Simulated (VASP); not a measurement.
A convergence study with VASP on InSb (zinc blende): one setting is varied, all else stays as given below, so the limit is that of these other settings. Each run relaxes cell and ions from the cell shown.

```xyz
2
Lattice="0.0000 3.2400 3.2400 3.2400 0.0000 3.2400 3.2400 3.2400 0.0000" Properties=species:S:1:pos:R:3 pbc="T T T"
In     0.0000     0.0000     0.0000
Sb     1.6200     1.6200     1.6200
```

These are PBE GGA, VASP's PBE PAW potentials (set 64) (plane waves; VASP 6.6.1) values and carry that method's errors. The tightest run used: 550 eV cut-off, 11×11×11 Γ-centred mesh, Gaussian smearing of 0.050 eV, potentials In_d Sb.

```tsv
setting	relaxed volume (Å³/atom)	E (eV/atom)	irreducible k-points
2×2×2 mesh	42.935	-2.6883	3
3×3×3 mesh	37.902	-3.2654	4
4×4×4 mesh	36.909	-3.4085	8
5×5×5 mesh	36.630	-3.4510	10
```

Q: These are the cheaper rows. Estimate the results at 11×11×11 mesh, and how far the last row shown lies from them.

A: 
```json
[
 {"quantity": "relaxed volume (Å³/atom)", "tightest run": "36.481", "last row shown is off by": "0.149"},
 {"quantity": "E (eV/atom)", "tightest run": "-3.4759", "last row shown is off by": "0.0249"}
]
```

The compound is InSb in the zinc blende structure.
